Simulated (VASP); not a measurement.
RuSi (B20) relaxed at rising pressure, in one space group throughout; other phases were not tried. The pressures are those reached. Method: LDA (Ceperley-Alder, Perdew-Zunger), VASP's LDA PAW potentials (set 64) (plane waves; VASP 6.6.1).

| P (GPa) | V (Å³/atom) | k-mesh |
|---|---|---|
| -0.01 | 12.709 | 5×5×5 |
| 5.04 | 12.459 | 5×5×5 |
| 10.18 | 12.231 | 5×5×5 |
| 19.96 | 11.856 | 5×5×5 |
| 30.26 | 11.524 | 5×5×5 |

Problem. Fit an equation of state and predict the volume at 44.92 GPa.

Solution. Least squares on the third-order Birch-Murnaghan form, P = (3B0/2)(y⁷ − y⁵)[1 + (3/4)(B′ − 4)(y² − 1)] with y = (V0/V)^(1/3), gives V0 = 12.709 Å³/atom, B0 = 241 GPa and B′ = 5.1, and so 11.128 Å³/atom. The run gave 11.126 Å³/atom, -0.0 % from the fit.

Pressures at which the relaxation failed are left out.

The compound is RuSi in the B20 structure.
